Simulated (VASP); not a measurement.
# CaBrCl in VASP: further runs

One slab, CaBrCl, is run at these levels: PBE+D3(BJ); tasks: single point, relaxation of the atoms.

All numbers are computed with VASP 6.6.1; they aren't measurements. Logs are shortened: lines on timing, memory, paths and dates and some standing lists are left out, and cuts for length are marked.

**1. The structure**

The cell holds a slab with vacuum, 3 atoms: a = 4.139 Å, b = 4.139 Å, c = 32.000 Å, α = 90.00°, β = 90.00°, γ = 120.00°.

The cell was built by a generator and needn't be a form met in nature.

**2. Single point, PBE+D3(BJ)**

INCAR

```
ALGO = Fast ; DIPOL = 0.5 0.5 0.500
EDIFF = 1E-6 ; ENCUT = 520
GGA = PE ; IDIPOL = 3
ISIF = 2 ; ISMEAR = 0
IVDW = 12 ; LASPH = T
LCHARG = T ; LDIPOL = T
LELF = T ; LREAL = F
LVACPOTAV = T ; LVHAR = T
LWAVE = F ; NBANDS = 19
NELM = 100 ; PREC = Accurate
SIGMA = 0.02
```

KPOINTS

```
k-points
0
Gamma
  6 6 1
```

POSCAR

```
CaBrCl
1.0
    4.1385549501      0.0000000000      0.0000000000
   -2.0692774750      3.5840937217      0.0000000000
    0.0000000000      0.0000000000     32.0000000000
Ca Cl Br
1 1 1
Direct
    0.0000000000      0.0000000000      0.5025777488
    0.3333333333      0.6666666667      0.5456114412
    0.6666666667      0.3333333333      0.4518108100
```

Potentials or basis: VASP PAW PBE potentials, release 64 (Ca_sv, Cl, Br).

Run with:

```console
> cat potpaw_PBE.64/Ca_sv/POTCAR potpaw_PBE.64/Cl/POTCAR potpaw_PBE.64/Br/POTCAR > POTCAR
> mpirun -np 1 vasp_std > vasp.out
```

OUTCAR:

```text
EDIFF = 1E-6
   ENCUT = 520
   GGA = PE
   ISIF = 2
   ISMEAR = 0
   IVDW = 12
   LASPH = T
   LREAL = F
   NELM = 100
   PREC = Accurate
 IVDW          = 12

 ion  position               nearest neighbor table
   1  0.000  0.000  0.503-   2 2.76   2 2.76   2 2.76   3 2.89   3 2.89   3 2.89
   2  0.333  0.667  0.546-   1 2.76   1 2.76   1 2.76
   3  0.667  0.333  0.452-   1 2.89   1 2.89   1 2.89

  LATTYP: Found a hexagonal cell.
 ALAT       =     4.1385549501
 C/A-ratio  =     7.7321674802

  Lattice vectors:

 A1 = (   4.1385549501,   0.0000000000,   0.0000000000)
 A2 = (  -2.0692774750,   3.5840937217,   0.0000000000)
 A3 = (   0.0000000000,   0.0000000000,  32.0000000000)

Analysis of symmetry for initial positions (statically):
=====================================================================
 Subroutine PRICEL returns:
 Original cell was already a primitive cell.

 Routine SETGRP: Setting up the symmetry group for a
 hexagonal supercell.

 Subroutine GETGRP returns: Found  6 space group operations
 (whereof  6 operations were pure point group operations)
 out of a pool of 24 trial point group operations.

The static configuration has the point symmetry C_3v.

Analysis of symmetry for dynamics (positions and initial velocities):
=====================================================================
 Subroutine PRICEL returns:
 Original cell was already a primitive cell.

 Routine SETGRP: Setting up the symmetry group for a
 hexagonal supercell.

 Subroutine GETGRP returns: Found  6 space group operations
 (whereof  6 operations were pure point group operations)
 out of a pool of 24 trial point group operations.

The dynamic configuration has the point symmetry C_3v.

 Subroutine INISYM returns: Found  6 space group operations
 (whereof  6 operations are pure point group operations),
 and found     1 'primitive' translations

----------------------------------------------------------------------------------------

                                     Primitive cell

  volume of cell :     474.6550

  direct lattice vectors                    reciprocal lattice vectors
     4.138554950  0.000000000  0.000000000     0.241630234  0.139505281  0.000000000
    -2.069277475  3.584093722  0.000000000     0.000000000  0.279010561  0.000000000
     0.000000000  0.000000000 32.000000000     0.000000000  0.000000000  0.031250000

  length of vectors
     4.138554950  4.138554950 32.000000000     0.279010561  0.279010561  0.031250000

  position of ions in fractional coordinates (direct lattice)
     0.000000000  0.000000000  0.502577749
     0.333333333  0.666666667  0.545611441
     0.666666667  0.333333333  0.451810810

  ion indices of the primitive-cell ions
   primitive index   ion index
                 1           1
                 2           2
                 3           3

----------------------------------------------------------------------------------------

 KPOINTS: k-points

Automatic generation of k-mesh.
 Grid dimensions read from file:
 generate k-points for:    6    6    1

 Generating k-lattice:

  Cartesian coordinates                     Fractional coordinates (reciprocal lattice)
     0.040271706  0.023250880  0.000000000     0.166666667 -0.000000000  0.000000000
     0.000000000  0.046501760  0.000000000     0.000000000  0.166666667  0.000000000
     0.000000000  0.000000000  0.031250000     0.000000000  0.000000000  1.000000000

  Length of vectors
     0.046501760  0.046501760  0.031250000

  Shift w.r.t. Gamma in fractional coordinates (k-lattice)
     0.000000000  0.000000000  0.000000000

 Subroutine IBZKPT returns following result:
 ===========================================

 Found      7 irreducible k-points:

 Following reciprocal coordinates:
            Coordinates               Weight
  0.000000  0.000000  0.000000      1.000000
  0.166667 -0.000000  0.000000      6.000000
  0.333333  0.000000  0.000000      6.000000
  0.500000  0.000000  0.000000      3.000000
  0.166667  0.166667  0.000000      6.000000
  0.333333  0.166667  0.000000     12.000000
  0.333333  0.333333  0.000000      2.000000
   k-points           NKPTS =      7   k-points in BZ     NKDIM =      7   number of bands    NBANDS=     19
   number of dos      NEDOS =    301   number of ions     NIONS =      3
   total plane-waves  NPLWV = 245760
   dimension x,y,z NGX =    32 NGY =   32 NGZ =  240
   dimension x,y,z NGXF=    64 NGYF=   64 NGZF=  480
   ions per type =               1   1   1
   NGX,Y,Z   is equivalent  to a cutoff of  12.85, 12.85, 12.47 a.u.
   NGXF,Y,Z  is equivalent  to a cutoff of  25.71, 25.71, 24.94 a.u.
 SYSTEM =  unknown system
   PREC   = accura    normal or accurate (medium, high low for compatibility)
   ISTART =      0    job   : 0-new  1-cont  2-samecut
   ICHARG =      2    charge: 1-file 2-atom 10-const
   ISPIN  =      1    spin polarized calculation?
   LNONCOLLINEAR =      F non collinear calculations
   LSORBIT =      F    spin-orbit coupling
   LASPH  =      T    aspherical Exc in radial PAW
   ENCUT  =  520.0 eV  38.22 Ry    6.18 a.u.   7.69  7.69 59.50*2*pi/ulx,y,z
   NELM   =    100;   NELMIN=  2; NELMDL= -5     # of ELM steps
   EDIFF  = 0.1E-05   stopping-criterion for ELM
[... 8 lines left out ...]
   TEBEG  =    0.0;   TEEND  =   0.0 temperature during run
   PSTRESS=    0.0 pullay stress
   NELECT =      24.0000    total number of electrons
   NUPDOWN=      -1.0000    fix difference up-down
   EMIN   =  10.00;   EMAX   =-10.00  energy-range for DOS
   EFERMI =   0.00;   METHOD = LEGACY
   ISMEAR =     0;   SIGMA  =   0.02  broadening in eV -4-tet -1-fermi 0-gaus
   EFERMI_NEDOS =   21; number of points for ismear=-14 and -15
   IALGO  =     68    algorithm
   IMIX   =      4    mixing-type and parameters
     AMIX     =   0.40;   BMIX     =  1.00
     AMIX_MAG =   1.60;   BMIX_MAG =  1.00
  volume/ion in A,a.u.               =     158.22      1067.71
  Fermi-wavevector in a.u.,A,eV,Ry     =   0.605368  1.143979  4.986127  0.366470
  Thomas-Fermi vector in A             =   1.659065
   LORBIT       =      0    0 simple, 1 ext, 2 COOP (PROOUT), +10 PAW based schemes
   GGA     = PE    functional components
   LHFCALC =     F    Hartree Fock is set to
   AEXX    =    0.0000 exact exchange contribution
   IVDW    =    12    specifies the selected vdW correction
   LEPSILON=     F    determine dielectric tensor
   LRPA    =     F    only Hartree local field effects (RPA)
 non-spin polarized calculation
 RMM-DIIS sequential band-by-band and
 Gauss-broadening in eV      SIGMA  =   0.02
  energy-cutoff  :      520.00
  volume of cell :      474.66
 maximum number of plane-waves:     12881
 NGX is ok and might be reduce to    32
   NGX = 15   NGY = 15   NGZ =119

 dipolmoment           0.000000      0.000000      0.000001 electrons x Angstroem

 number of electron      23.9999996 magnetization

 dipolmoment           0.000000      0.000000     -0.022088 electrons x Angstroem

 Free energy of the ion-electron system (eV)
  ---------------------------------------------------
  ext. energy  EPLUGINS =         0.00000000
  ---------------------------------------------------
  free energy    TOTEN  =       -12.07340549 eV

  energy without entropy =      -12.07340549  energy(sigma->0) =      -12.07340549

 E-fermi :  -6.1536     XC(G=0):  -1.8049

 val. band max:       -6.2693769703   @ k =   0.0000   0.0000   0.0000
 cond. band min:      -1.1409419727   @ k =   0.5000   0.0000   0.0000
 fundamental gap:      5.1284349976
 Fermi energy:        -6.1536248164

 k-point     1 :       0.0000    0.0000    0.0000
  band No.  band energies     occupation
      1     -44.8351      2.00000
      2     -25.9047      2.00000
      3     -25.8228      2.00000
      4     -25.8228      2.00000
      5     -19.4243      2.00000
      6     -18.7334      2.00000
      7      -8.2152      2.00000
      8      -7.5744      2.00000
      9      -7.5744      2.00000
     10      -6.6347      2.00000
     11      -6.2694      2.00000
     12      -6.2694      2.00000
     13      -0.7561      0.00000
     14      -0.3838      0.00000
     15      -0.3838      0.00000
     16       0.0386      0.00000
     17       0.4929      0.00000
     18       0.9804      0.00000
     19       1.2190      0.00000

 k-point     2 :       0.1667   -0.0000    0.0000
  band No.  band energies     occupation
      1     -44.8337      2.00000
      2     -25.8957      2.00000
      3     -25.8526      2.00000
      4     -25.8278      2.00000
      5     -19.3678      2.00000
      6     -18.7166      2.00000
      7      -8.1235      2.00000
      8      -7.8136      2.00000
      9      -7.5761      2.00000
     10      -6.7875      2.00000
     11      -6.4799      2.00000
     12      -6.3847      2.00000
     13      -0.6623      0.00000
     14      -0.1061      0.00000
     15      -0.0967      0.00000
     16       0.1488      0.00000
     17       0.3819      0.00000
     18       1.0085      0.00000
     19       1.4402      0.00000

 k-point     3 :       0.3333    0.0000    0.0000
  band No.  band energies     occupation
      1     -44.8309      2.00000
      2     -25.9144      2.00000
      3     -25.8741      2.00000
      4     -25.8379      2.00000
      5     -19.2749      2.00000
      6     -18.6602      2.00000
      7      -8.3019      2.00000
      8      -7.9193      2.00000
      9      -7.5866      2.00000
     10      -7.2184      2.00000
     11      -6.6051      2.00000
     12      -6.5867      2.00000
     13      -0.9919      0.00000
     14       0.2934      0.00000
     15       0.4444      0.00000
     16       0.7139      0.00000
     17       1.1710      0.00000
     18       1.2138      0.00000
     19       2.1305      0.00000

 k-point     4 :       0.5000    0.0000    0.0000
  band No.  band energies     occupation
      1     -44.8295      2.00000
      2     -25.9428      2.00000
      3     -25.8650      2.00000
      4     -25.8429      2.00000
      5     -19.2404      2.00000
      6     -18.6185      2.00000
      7      -8.5251      2.00000
      8      -7.9346      2.00000
      9      -7.5960      2.00000
     10      -7.1917      2.00000
     11      -6.7548      2.00000
     12      -6.6752      2.00000
     13      -1.1409      0.00000
     14       0.5109      0.00000
     15       0.7330      0.00000
     16       1.2561      0.00000
     17       1.2990      0.00000
     18       1.4325      0.00000
     19       2.0997      0.00000

 k-point     5 :       0.1667    0.1667    0.0000
  band No.  band energies     occupation
      1     -44.8316      2.00000
      2     -25.8926      2.00000
      3     -25.8809      2.00000
      4     -25.8406      2.00000
      5     -19.2947      2.00000
      6     -18.6782      2.00000
      7      -8.1545      2.00000
      8      -7.9142      2.00000
      9      -7.6363      2.00000
     10      -7.1423      2.00000
     11      -6.6203      2.00000
     12      -6.5360      2.00000
     13      -0.5701      0.00000
     14      -0.2851      0.00000
     15       0.4663      0.00000
     16       0.5649      0.00000
     17       0.6879      0.00000
     18       1.4289      0.00000
     19       2.0044      0.00000

 k-point     6 :       0.3333    0.1667    0.0000
  band No.  band energies     occupation
      1     -44.8295      2.00000
      2     -25.9258      2.00000
      3     -25.8676      2.00000
      4     -25.8578      2.00000
      5     -19.2378      2.00000
      6     -18.6212      2.00000
      7      -8.3636      2.00000
      8      -7.9242      2.00000
      9      -7.7198      2.00000
     10      -7.1835      2.00000
     11      -6.8710      2.00000
     12      -6.7072      2.00000
     13      -0.7241      0.00000
     14       0.0971      0.00000
     15       0.5637      0.00000
     16       1.0474      0.00000
     17       1.2687      0.00000
     18       2.1096      0.00000
     19       2.4824      0.00000

 k-point     7 :       0.3333    0.3333    0.0000
  band No.  band energies     occupation
      1     -44.8288      2.00000
      2     -25.9069      2.00000
      3     -25.8947      2.00000
      4     -25.8621      2.00000
      5     -19.2203      2.00000
      6     -18.6003      2.00000
      7      -8.1455      2.00000
      8      -8.1221      2.00000
      9      -7.8044      2.00000
     10      -7.1203      2.00000
     11      -7.1092      2.00000
     12      -6.7796      2.00000
     13      -0.0948      0.00000
     14      -0.0822      0.00000
     15       0.1916      0.00000
     16       1.1169      0.00000
     17       1.3207      0.00000
     18       3.0726      0.00000
     19       3.4212      0.00000

------------------------ aborting loop because EDIFF is reached ----------------------------------------

 vacuum level on the upper side and lower side of the slab       (xc-potential included)        -0.197        -0.024

 Edisp (eV)   -0.48574

 E8    (eV) :    -0.2194

  FORCE on cell =-STRESS in cart. coord.  units (eV):
  Direction    XX          YY          ZZ          XY          YZ          ZX
  --------------------------------------------------------------------------------------
  -------------------------------------------------------------------------------------
  Total       0.06088     0.06088     0.03001     0.00000     0.00000    -0.00000
  in kB       0.20550     0.20550     0.10130     0.00000     0.00000    -0.00000
  external pressure =        0.17 kB  Pullay stress =        0.00 kB

 VOLUME and BASIS-vectors are now :
 -----------------------------------------------------------------------------
  energy-cutoff  :      520.00
  volume of cell :      474.66
      direct lattice vectors                 reciprocal lattice vectors
     4.138554950  0.000000000  0.000000000     0.241630234  0.139505281  0.000000000
    -2.069277475  3.584093722  0.000000000     0.000000000  0.279010561  0.000000000
     0.000000000  0.000000000 32.000000000     0.000000000  0.000000000  0.031250000

 POSITION                                       TOTAL-FORCE (eV/Angst)
 -----------------------------------------------------------------------------------
      0.00000      0.00000     16.08249        -0.000000     -0.000000     -0.001878
     -0.00000      2.38940     17.45957        -0.000000      0.000000      0.018432
      2.06928      1.19470     14.45795         0.000000     -0.000000     -0.016555
 -----------------------------------------------------------------------------------
    total drift:                               -0.000000      0.000000     -0.000409

  FREE ENERGIE OF THE ION-ELECTRON SYSTEM (eV)
  ---------------------------------------------------
  free  energy   TOTEN  =       -12.5591417783 eV

  energy  without entropy=      -12.5591417783  energy(sigma->0) =      -12.55914178

 vacuum level on the upper side and lower side of the slab         1.221         1.490
```

Run time: 6.5 min. Hardware: 1 thread of AMD EPYC 7R43 (Zen 3), shared host; peak memory 0.55 GiB.

Results:

* Free energy: -12.5591 eV
* Largest force: 0.018 eV/Å
* Band gap on the k mesh: 5.13 eV, indirect (least direct gap 5.51 eV)
* Dispersion energy per atom: -0.162 eV
* Ionisation potential of the upper face: 7.49 eV

Forces in eV/Å, atoms in the order of the input:
```
Ca   0.000  0.000 -0.002
Cl   0.000  0.000  0.018
Br   0.000  0.000 -0.017
```

**3. Single point, PBE+D3(BJ)**

INCAR

```
PREC = Accurate
ENCUT = 520
EDIFF = 1E-6
ISMEAR = 0
SIGMA = 0.02
LREAL = False
LASPH = True
NELM = 100
ALGO = Normal
ISIF = 2
LWAVE = False
LCHARG = False
LDIPOL = True
IDIPOL = 3
DIPOL = 0.5 0.5 0.500
GGA = PE
IVDW = 12
NBANDS = 19
```

KPOINTS

```
regular mesh
0
Gamma
  6 6 1
```

POSCAR is that of step 2.

Potentials or basis: VASP PAW PBE potentials, release 64 (Ca_sv, Cl, Br).

Run with:

```console
> cat potpaw_PBE.64/Ca_sv/POTCAR potpaw_PBE.64/Cl/POTCAR potpaw_PBE.64/Br/POTCAR > POTCAR
> mpirun -np 1 vasp_std > vasp.out
```

Wall time 5.7 min (1 thread of AMD EPYC 7R43 (Zen 3), shared host); peak memory 0.52 GiB.

Results (log left out):

```yaml
Free_energy: -12.5591 eV
Largest_force: 0.018 eV/Å
Band_gap_on_the_k_mesh: 5.13 eV, indirect (least direct gap 5.51 eV)
Dispersion_energy_per_atom: -0.162 eV
```

Forces in eV/Å, atoms in the order of the input:
```
Ca   0.000  0.000 -0.002
Cl   0.000  0.000  0.018
Br   0.000  0.000 -0.017
```

Levels at points of the mesh, in eV from the valence-band top:
```tsv
k point	band 8	band 9	band 10	band 11	band 12	band 13	band 14	band 15	band 16	band 17
(0.00, 0.00, 0.00)	-1.30	-1.30	-0.37	0.00	0.00	5.51	5.89	5.89	6.31	6.76
(0.50, 0.00, 0.00)	-1.67	-1.33	-0.92	-0.49	-0.41	5.13	6.78	7.00	7.53	7.57
```

**4. Single point, PBE+D3(BJ) (biaxial strain -0.040, atoms relaxed)**

INCAR

```
PREC = Accurate
ENCUT = 520
EDIFF = 1E-7
ISMEAR = 0
SIGMA = 0.02
LREAL = F
LASPH = T
NELM = 100
ALGO = Normal
ISIF = 2
LWAVE = F
LCHARG = T
LDIPOL = T
IDIPOL = 3
DIPOL = 0.5 0.5 0.500
GGA = PE
IVDW = 12
LELF = T
LVHAR = T
LVACPOTAV = T
NBANDS = 19
```

KPOINTS

```
Automatic mesh
0
Gamma
  6 6 1
```

POSCAR

```
CaBrCl
1.0
    3.9730127521      0.0000000000      0.0000000000
   -1.9865063760      3.4407299729      0.0000000000
    0.0000000000      0.0000000000     32.0000000000
Ca Cl Br
1 1 1
Direct
    0.0000000000      0.0000000000      0.5024983504
    0.3333333333      0.6666666667      0.5481256125
    0.6666666667      0.3333333333      0.4493760372
```

Run with:

```console
> cat potpaw_PBE.64/Ca_sv/POTCAR potpaw_PBE.64/Cl/POTCAR potpaw_PBE.64/Br/POTCAR > POTCAR
> mpirun -np 1 vasp_std > vasp.out
```

It took 5.3 min on 1 thread of AMD EPYC 7R43 (Zen 3), shared host; peak memory 0.48 GiB.

Results (log left out):

* Free energy: -12.5077 eV
* Largest force: 0.025 eV/Å
* Band gap on the k mesh: 4.77 eV, indirect (least direct gap 5.23 eV)
* Dispersion energy per atom: -0.174 eV
* Ionisation potential of the upper face: 7.41 eV

Forces in eV/Å, atoms in the order of the input:
```
Ca   0.000  0.000 -0.003
Cl   0.000  0.000  0.025
Br   0.000  0.000 -0.022
```

Levels at points of the mesh, in eV from the valence-band top:
```csv
k point,band 9,band 10,band 11,band 12,band 13,band 14,band 15,band 16
"(0.00, 0.00, 0.00)",-1.37,-0.68,0.00,0.00,5.59,5.82,5.82,5.92
"(0.50, 0.00, 0.00)",-1.47,-1.29,-0.77,-0.46,4.77,7.05,7.15,7.43
```

(Continued in part 2 of 2.)
